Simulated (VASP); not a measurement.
Method: PBEsol GGA, VASP's PBE PAW potentials (set 64) (plane waves; VASP 6.6.1).

VASP ran on this input.

**KPOINTS**
```
Automatic mesh
0
Gamma
9 9 9
0 0 0
```

### POSCAR
```
SnTe
1
    0.0000000000     3.3707398540     3.3707398540
    3.3707398540     0.0000000000     3.3707398540
    3.3707398540     3.3707398540    -0.0000000000
Sn Te
1 1
Direct
  0.0000000000   0.0000000000   0.0000000000
  0.2500000000   0.2500000000   0.2500000000
```

**INCAR**
```
SYSTEM = SnTe
PREC = Accurate; ENCUT = 500; LREAL = .False.
LASPH = .True.
EDIFF = 1E-6; NELM = 100; ALGO = Normal
LMAXMIX = 4
ISMEAR = 1; SIGMA = 0.1
GGA = PS
IBRION = 2; NSW = 40; ISIF = 3
EDIFFG = -0.02; PSTRESS = 100
LWAVE = .False.; LCHARG = .False.
```

POTCAR, in this order: Sn_d Te (PBE.64 set). Program: vasp_std.

Output of the run:

File OSZICAR:
```
       N       E                     dE             d eps       ncg     rms          rms(c)
DAV:   1     0.120506385312E+03    0.12051E+03   -0.94557E+03   986   0.147E+03
DAV:   2     0.280021047645E+01   -0.11771E+03   -0.11603E+03  1058   0.332E+02
DAV:   3    -0.724630593492E+01   -0.10047E+02   -0.99507E+01  1262   0.967E+01
DAV:   4    -0.752590457759E+01   -0.27960E+00   -0.27954E+00  1122   0.180E+01
DAV:   5    -0.753707235845E+01   -0.11168E-01   -0.11168E-01  1516   0.323E+00    0.791E+00
DAV:   6    -0.746553032711E+01    0.71542E-01   -0.14002E-01  1256   0.265E+00    0.503E+00
DAV:   7    -0.745488136024E+01    0.10649E-01   -0.70010E-02  1118   0.142E+00    0.454E-01
DAV:   8    -0.745378172566E+01    0.10996E-02   -0.90302E-03  1156   0.769E-01    0.286E-01
DAV:   9    -0.745400182477E+01   -0.22010E-03   -0.97166E-04  1106   0.178E-01    0.180E-01
DAV:  10    -0.745399135147E+01    0.10473E-04   -0.45840E-05  1184   0.453E-02    0.933E-02
DAV:  11    -0.745399944028E+01   -0.80888E-05   -0.48456E-05  1070   0.373E-02    0.623E-02
DAV:  12    -0.745399883557E+01    0.60472E-06   -0.36850E-06  1232   0.126E-02
   1 F= -.26732589E+01 E0= -.26733292E+01  d E =-.267326E+01
       N       E                     dE             d eps       ncg     rms          rms(c)
DAV:   1    -0.123536629176E+02   -0.48997E+01   -0.10240E+02  1208   0.143E+02    0.157E+01
DAV:   2    -0.763866755729E+01    0.47150E+01   -0.10949E+01  1190   0.757E+01    0.561E+00
DAV:   3    -0.677670536927E+01    0.86196E+00   -0.20037E+00  1214   0.229E+01    0.161E+00
DAV:   4    -0.671667934853E+01    0.60026E-01   -0.15575E-01  1488   0.377E+00    0.175E+00
DAV:   5    -0.670699295566E+01    0.96864E-02   -0.53923E-03  1476   0.618E-01    0.919E-01
DAV:   6    -0.670252890842E+01    0.44640E-02   -0.37843E-03  1468   0.592E-01    0.169E-01
DAV:   7    -0.670251084687E+01    0.18062E-04   -0.21863E-04  1200   0.197E-01    0.301E-02
DAV:   8    -0.670250931138E+01    0.15355E-05   -0.40796E-05  1112   0.731E-02    0.345E-02
DAV:   9    -0.670250835745E+01    0.95393E-06   -0.44062E-06  1066   0.314E-02
   2 F= -.26899199E+01 E0= -.26888712E+01  d E =-.166610E-01
       N       E                     dE             d eps       ncg     rms          rms(c)
DAV:   1    -0.835290333573E+01   -0.16504E+01   -0.28571E+01  1208   0.104E+02    0.696E+00
DAV:   2    -0.740489308760E+01    0.94801E+00   -0.16328E+00  1190   0.228E+01    0.274E+00
DAV:   3    -0.716462427831E+01    0.24027E+00   -0.60600E-01  1212   0.125E+01    0.557E-01
DAV:   4    -0.715297536858E+01    0.11649E-01   -0.34124E-02  1482   0.187E+00    0.857E-01
DAV:   5    -0.714914792310E+01    0.38274E-02   -0.18324E-03  1476   0.423E-01    0.246E-01
DAV:   6    -0.714887819635E+01    0.26973E-03   -0.63772E-04  1196   0.406E-01    0.221E-02
DAV:   7    -0.714888146054E+01   -0.32642E-05   -0.27931E-05  1072   0.572E-02    0.139E-02
DAV:   8    -0.714888449130E+01   -0.30308E-05   -0.41154E-06  1106   0.153E-02    0.612E-03
DAV:   9    -0.714888533663E+01   -0.84533E-06   -0.22156E-06   782   0.222E-02
   3 F= -.27834661E+01 E0= -.27842175E+01  d E =-.110207E+00
```

### OUTCAR
```
------------------------ aborting loop because EDIFF is reached ----------------------------------------
  FORCE on cell =-STRESS in cart. coord.  units (eV):
  Direction    XX          YY          ZZ          XY          YZ          ZX
  --------------------------------------------------------------------------------------
  Total        4.3334385      4.3334385      4.3334385      0.0000000     -0.0000000     -0.0000000
  in kB       99.2674069     99.2674069     99.2674069      0.0000000     -0.0000000     -0.0000000
  external PRESSURE =      -0.7325931 kB  Pullay stress =     100.0000000 kB
  volume of cell :       69.94
      direct lattice vectors                 reciprocal lattice vectors
    -0.000000000  3.270158845  3.270158845    -0.152897772  0.152897772  0.152897772
     3.270158845 -0.000000000  3.270158845     0.152897772 -0.152897772  0.152897772
     3.270158845  3.270158845 -0.000000000     0.152897772  0.152897772 -0.152897772
 POSITION                                       TOTAL-FORCE (eV/Angst)
 -----------------------------------------------------------------------------------
      0.00000      0.00000     -0.00000        -0.000000     -0.000000     -0.000000
      1.63508      1.63508      1.63508         0.000000      0.000000      0.000000
 -----------------------------------------------------------------------------------
    total drift:                               -0.000000     -0.000000     -0.000000
  FREE ENERGIE OF THE ION-ELECTRON SYSTEM (eV)
  ---------------------------------------------------
  free  energy   TOTEN  =        -7.1488853366 eV

  energy  without entropy=       -7.1511396595  energy(sigma->0) =       -7.14963678
  enthalpy is  TOTEN    =        -2.7834660877 eV   P V=        4.3654192490

 reached required accuracy - stopping structural energy minimisation
```
(Selected blocks of OUTCAR.)

File CONTCAR:
```
SnTe
   1.00000000000000
    -0.0000000000000000    3.2701588448309136    3.2701588448309136
     3.2701588448309136   -0.0000000000000000    3.2701588448309136
     3.2701588448309136    3.2701588448309136   -0.0000000000000000
  Sn              Te
     1     1
Direct
     0.0000000000000000    0.0000000000000000    0.0000000000000000
     0.2500000000000000    0.2500000000000000    0.2500000000000000
```

File OUTCAR:
```
 val. band max:        5.7375898127   @ k =   0.3333   0.3333   0.0000

 cond. band min:       5.8794305974   @ k =   0.2222   0.2222   0.0000


 Fermi energy:         5.7946422700

 k-point     1 :       0.0000    0.0000    0.0000
  band No.  band energies     occupation
      1     -15.9497      2.00000
      2     -15.9497      2.00000
      3     -15.9497      2.00000
      4     -15.9091      2.00000
      5     -15.9091      2.00000
      6      -7.4590      2.00000
      7       1.7334      2.00000
      8       3.2885      2.00000
      9       3.2885      2.00000
     10       3.2885      2.00000
     11       6.6494     -0.00000
     12       6.6494     -0.00000
     13       6.6494     -0.00000
     14       9.8226      0.00000

 k-point     2 :       0.1111    0.0000    0.0000
  band No.  band energies     occupation
      1     -15.9507      2.00000
      2     -15.9490      2.00000
      3     -15.9490      2.00000
      4     -15.9091      2.00000
      5     -15.9091      2.00000
      6      -7.3700      2.00000
      7       0.9476      2.00000
      8       3.1637      2.00000
      9       3.1637      2.00000
     10       3.7159      2.00000
     11       6.8155     -0.00000
     12       6.8431     -0.00000
     13       6.8431     -0.00000
     14      10.3666      0.00000

 k-point     3 :       0.2222    0.0000    0.0000
  band No.  band energies     occupation
      1     -15.9531      2.00000
      2     -15.9472      2.00000
      3     -15.9472      2.00000
      4     -15.9091      2.00000
      5     -15.9091      2.00000
      6      -7.1204      2.00000
      7      -0.2987      2.00000
      8       2.8971      2.00000
      9       2.8971      2.00000
     10       3.8999      2.00000
     11       7.2367     -0.00000
     12       7.2367     -0.00000
     13       7.6441     -0.00000
     14      11.1723      0.00000

 k-point     4 :       0.3333    0.0000    0.0000
  band No.  band energies     occupation
...
```

Energy and stress use the plane-wave basis of the starting cell. Unless said otherwise, spin-orbit coupling is left out, though it shifts the bands of the heavy elements here.

The structure was generated: SnTe was put into the zinc blende type (F-43m), which need not be its known phase. This run relaxes it under an external pressure of 10 GPa. Symmetry was kept, so distortions that lower it aren't found.
